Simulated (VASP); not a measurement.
OSZICAR of a VASP run for the elastic constants of PbI₂ (space group R-3m) by finite differences (IBRION = 6), whose steps after the first are displaced or strained copies of the relaxed cell:

### OSZICAR
```
...
DAV:   5    -0.933004062288E+01   -0.65350E-05   -0.17900E-04  1976   0.127E-01    0.262E-02
DAV:   6    -0.933004912782E+01   -0.85049E-05   -0.50335E-05  1480   0.544E-02    0.470E-03
DAV:   7    -0.933005079413E+01   -0.16663E-05   -0.61634E-06  1584   0.173E-02    0.725E-03
DAV:   8    -0.933005120114E+01   -0.40701E-06   -0.82367E-07  1594   0.867E-03    0.276E-03
DAV:   9    -0.933005122991E+01   -0.28765E-07   -0.50105E-08   760   0.206E-03
  11 F= -.93300512E+01 E0= -.93300512E+01  d E =-.216991E-11
       N       E                     dE             d eps       ncg     rms          rms(c)
DAV:   1    -0.936722292425E+01   -0.37172E-01   -0.15637E+00  2616   0.967E+00    0.869E-01
DAV:   2    -0.934341272329E+01    0.23810E-01   -0.49140E-02  2570   0.193E+00    0.500E-01
DAV:   3    -0.932997735508E+01    0.13435E-01   -0.24971E-02  2780   0.123E+00    0.115E-01
DAV:   4    -0.933001944917E+01   -0.42094E-04   -0.23155E-03  3004   0.379E-01    0.400E-02
DAV:   5    -0.933002291486E+01   -0.34657E-05   -0.84020E-05  3158   0.828E-02    0.206E-02
DAV:   6    -0.933002787300E+01   -0.49581E-05   -0.22868E-05  2362   0.350E-02    0.309E-03
DAV:   7    -0.933002868065E+01   -0.80765E-06   -0.29171E-06  2664   0.116E-02    0.497E-03
DAV:   8    -0.933002890926E+01   -0.22861E-06   -0.40649E-07  2108   0.567E-03    0.177E-03
DAV:   9    -0.933002892901E+01   -0.19745E-07   -0.46685E-08  1220   0.195E-03
  12 F= -.93300289E+01 E0= -.93300289E+01  d E =-.133222E-11
       N       E                     dE             d eps       ncg     rms          rms(c)
DAV:   1    -0.940614230327E+01   -0.76113E-01   -0.20576E+00  2446   0.106E+01    0.122E+00
DAV:   2    -0.935699838600E+01    0.49144E-01   -0.78934E-02  2586   0.253E+00    0.707E-01
DAV:   3    -0.932989232037E+01    0.27106E-01   -0.50854E-02  2730   0.165E+00    0.166E-01
DAV:   4    -0.933001346863E+01   -0.12115E-03   -0.42748E-03  2920   0.500E-01    0.541E-02
DAV:   5    -0.933001938503E+01   -0.59164E-05   -0.18787E-04  3120   0.135E-01    0.259E-02
DAV:   6    -0.933002677809E+01   -0.73931E-05   -0.51824E-05  2408   0.571E-02    0.508E-03
DAV:   7    -0.933002846726E+01   -0.16892E-05   -0.59700E-06  2608   0.168E-02    0.742E-03
DAV:   8    -0.933002889023E+01   -0.42297E-06   -0.84367E-07  2536   0.894E-03    0.263E-03
DAV:   9    -0.933002892211E+01   -0.31876E-07   -0.51387E-08  1244   0.209E-03
  13 F= -.93300289E+01 E0= -.93300289E+01  d E =-.133185E-11
       N       E                     dE             d eps       ncg     rms          rms(c)
DAV:   1    -0.934463407138E+01   -0.14605E-01   -0.23611E+00  1732   0.999E+00    0.518E-01
DAV:   2    -0.934117487820E+01    0.34592E-02   -0.88540E-02  1574   0.240E+00    0.322E-01
DAV:   3    -0.933242203984E+01    0.87528E-02   -0.14948E-02  1730   0.106E+00    0.572E-02
DAV:   4    -0.933205374625E+01    0.36829E-03   -0.19023E-03  2030   0.360E-01    0.200E-02
DAV:   5    -0.933200497386E+01    0.48772E-04   -0.87206E-05  1728   0.863E-02    0.574E-03
DAV:   6    -0.933198802136E+01    0.16952E-04   -0.70556E-06  1940   0.213E-02    0.213E-03
DAV:   7    -0.933198503489E+01    0.29865E-05   -0.82148E-07  1664   0.873E-03    0.517E-04
DAV:   8    -0.933198490370E+01    0.13119E-06   -0.44367E-08   768   0.185E-03    0.281E-04
DAV:   9    -0.933198502293E+01   -0.11923E-06   -0.18883E-08   740   0.171E-03    0.106E-04
DAV:  10    -0.933198505915E+01   -0.36214E-07   -0.64962E-09   732   0.105E-03
  14 F= -.93319851E+01 E0= -.93319851E+01  d E =-.360747E-11
       N       E                     dE             d eps       ncg     rms          rms(c)
DAV:   1    -0.932218456517E+01    0.98005E-02   -0.38219E+00  1714   0.948E+00    0.155E-01
DAV:   2    -0.933202790529E+01   -0.98433E-02   -0.10174E-01  1826   0.250E+00    0.760E-02
DAV:   3    -0.933200681318E+01    0.21092E-04   -0.73922E-04  1874   0.253E-01    0.485E-02
DAV:   4    -0.933198217651E+01    0.24637E-04   -0.18174E-04  1690   0.188E-01    0.151E-02
DAV:   5    -0.933198559999E+01   -0.34235E-05   -0.17695E-05  1894   0.407E-02    0.631E-03
DAV:   6    -0.933198508499E+01    0.51500E-06   -0.26874E-06  1480   0.241E-02    0.226E-03
DAV:   7    -0.933198522157E+01   -0.13658E-06   -0.12200E-07  1096   0.285E-03    0.674E-04
DAV:   8    -0.933198524941E+01   -0.27840E-07   -0.19044E-08   718   0.179E-03
  15 F= -.93319852E+01 E0= -.93319852E+01  d E =-.360202E-11
       N       E                     dE             d eps       ncg     rms          rms(c)
DAV:   1    -0.932401213229E+01    0.79731E-02   -0.32247E+00   850   0.914E+00    0.154E-01
DAV:   2    -0.933164468858E+01   -0.76326E-02   -0.81637E-02   908   0.247E+00    0.805E-02
DAV:   3    -0.933161303312E+01    0.31655E-04   -0.96182E-04   976   0.285E-01    0.609E-02
DAV:   4    -0.933158641420E+01    0.26619E-04   -0.47750E-05   846   0.819E-02    0.430E-02
DAV:   5    -0.933156623346E+01    0.20181E-04   -0.13710E-04   748   0.164E-01    0.247E-02
DAV:   6    -0.933156494735E+01    0.12861E-05   -0.10041E-05   736   0.312E-02    0.118E-02
DAV:   7    -0.933156424405E+01    0.70329E-06   -0.33876E-06   894   0.268E-02    0.209E-03
DAV:   8    -0.933156422921E+01    0.14843E-07   -0.39821E-07   712   0.479E-03
  16 F= -.93315642E+01 E0= -.93315642E+01  d E =-.379394E-11
       N       E                     dE             d eps       ncg     rms          rms(c)
DAV:   1    -0.931404226399E+01    0.17522E-01   -0.64475E+00   866   0.132E+01    0.278E-01
DAV:   2    -0.933175490102E+01   -0.17713E-01   -0.19179E-01   950   0.358E+00    0.137E-01
DAV:   3    -0.933168779834E+01    0.67103E-04   -0.25875E-03   942   0.458E-01    0.107E-01
DAV:   4    -0.933162372601E+01    0.64072E-04   -0.12640E-04   882   0.124E-01    0.781E-02
DAV:   5    -0.933156529830E+01    0.58428E-04   -0.29821E-04   746   0.222E-01    0.455E-02
DAV:   6    -0.933156399043E+01    0.13079E-05   -0.23026E-05   740   0.382E-02    0.230E-02
DAV:   7    -0.933156396918E+01    0.21244E-07   -0.10693E-05   890   0.449E-02    0.619E-03
DAV:   8    -0.933156410661E+01   -0.13743E-06   -0.18027E-06   736   0.127E-02    0.156E-03
DAV:   9    -0.933156415482E+01   -0.48211E-07   -0.20354E-07   562   0.422E-03
  17 F= -.93315642E+01 E0= -.93315642E+01  d E =-.379408E-11
       N       E                     dE             d eps       ncg     rms          rms(c)
DAV:   1    -0.932770081408E+01    0.38633E-02   -0.17946E+00  2428   0.741E+00    0.151E-01
DAV:   2    -0.933207083288E+01   -0.43700E-02   -0.48469E-02  2968   0.216E+00    0.813E-02
DAV:   3    -0.933202232147E+01    0.48511E-04   -0.68670E-04  3316   0.252E-01    0.508E-02
DAV:   4    -0.933198993148E+01    0.32390E-04   -0.69970E-05  2708   0.103E-01    0.322E-02
DAV:   5    -0.933197908273E+01    0.10849E-04   -0.66288E-05  2500   0.109E-01    0.111E-02
DAV:   6    -0.933197924983E+01   -0.16710E-06   -0.11046E-05  2442   0.283E-02    0.515E-03
DAV:   7    -0.933197913711E+01    0.11273E-06   -0.59958E-07  2710   0.880E-03    0.389E-03
DAV:   8    -0.933197914262E+01   -0.55170E-08   -0.43237E-07  2326   0.685E-03
  18 F= -.93319791E+01 E0= -.93319791E+01  d E =-.298216E-11
       N       E                     dE             d eps       ncg     rms          rms(c)
DAV:   1    -0.933091635019E+01    0.10628E-02   -0.38690E-01  2268   0.244E+00    0.138E-01
DAV:   2    -0.933198089690E+01   -0.10645E-02   -0.11227E-02  2308   0.628E-01    0.356E-02
DAV:   3    -0.933198656413E+01   -0.56672E-05   -0.27941E-04  2962   0.121E-01    0.236E-02
DAV:   4    -0.933197828555E+01    0.82786E-05   -0.43913E-05  2406   0.460E-02    0.768E-03
DAV:   5    -0.933197916220E+01   -0.87665E-06   -0.79541E-06  2490   0.173E-02    0.355E-03
DAV:   6    -0.933197914575E+01    0.16451E-07   -0.27492E-07  2232   0.422E-03
  19 F= -.93319791E+01 E0= -.93319791E+01  d E =-.299654E-11
       N       E                     dE             d eps       ncg     rms          rms(c)
DAV:   1    -0.933134555392E+01    0.63361E-03   -0.35522E-01   684   0.242E+00    0.153E-01
DAV:   2    -0.933213004051E+01   -0.78449E-03   -0.94112E-03   712   0.590E-01    0.427E-02
DAV:   3    -0.933211190656E+01    0.18134E-04   -0.27967E-04   858   0.115E-01    0.303E-02
DAV:   4    -0.933208359282E+01    0.28314E-04   -0.11907E-05   880   0.221E-02    0.191E-02
DAV:   5    -0.933204307668E+01    0.40516E-04   -0.12491E-05   726   0.232E-02    0.765E-03
DAV:   6    -0.933204161586E+01    0.14608E-05   -0.21280E-06   828   0.862E-03    0.456E-03
DAV:   7    -0.933204103966E+01    0.57621E-06   -0.27460E-07   560   0.313E-03    0.182E-03
DAV:   8    -0.933203814252E+01    0.28971E-05   -0.12509E-07   370   0.255E-03    0.531E-04
DAV:   9    -0.933203817140E+01   -0.28881E-07   -0.46812E-08   354   0.178E-03
  20 F= -.93320382E+01 E0= -.93320382E+01  d E =-.965674E-12
       N       E                     dE             d eps       ncg     rms          rms(c)
DAV:   1    -0.932985207111E+01    0.21861E-02   -0.71715E-01   684   0.344E+00    0.272E-01
DAV:   2    -0.933160957343E+01   -0.17575E-02   -0.21288E-02   724   0.863E-01    0.767E-02
DAV:   3    -0.933160190838E+01    0.76651E-05   -0.77413E-04   804   0.185E-01    0.537E-02
DAV:   4    -0.933158195778E+01    0.19951E-04   -0.59752E-05   852   0.454E-02    0.287E-02
DAV:   5    -0.933157254683E+01    0.94109E-05   -0.17695E-05   750   0.274E-02    0.826E-03
DAV:   6    -0.933157240164E+01    0.14519E-06   -0.52957E-06   858   0.123E-02    0.637E-03
DAV:   7    -0.933157239318E+01    0.84601E-08   -0.10716E-06   712   0.549E-03    0.341E-03
DAV:   8    -0.933157234406E+01    0.49124E-07   -0.18061E-07   480   0.266E-03
  21 F= -.93315723E+01 E0= -.93315723E+01  d E =-.132750E-10
```

Q: Which electronic solver shows in the log?

A: It is blocked Davidson (ALGO = Normal, or the opening steps of other solvers). The INCAR had ALGO = Normal.

Q: Can the final energy be trusted as converged?

A: Yes, electronically, but it is the energy of a displaced or strained cell, not of the relaxed crystal. The run used EDIFF = 1E-7, NELM = 100 (PBEsol GGA, plane waves, VASP's PBE PAW potentials (set 64)).

The structure comes from a measured PbI2 entry (R-3m) of the Crystallography Open Database, whose conditions weren't checked. It was relaxed first.
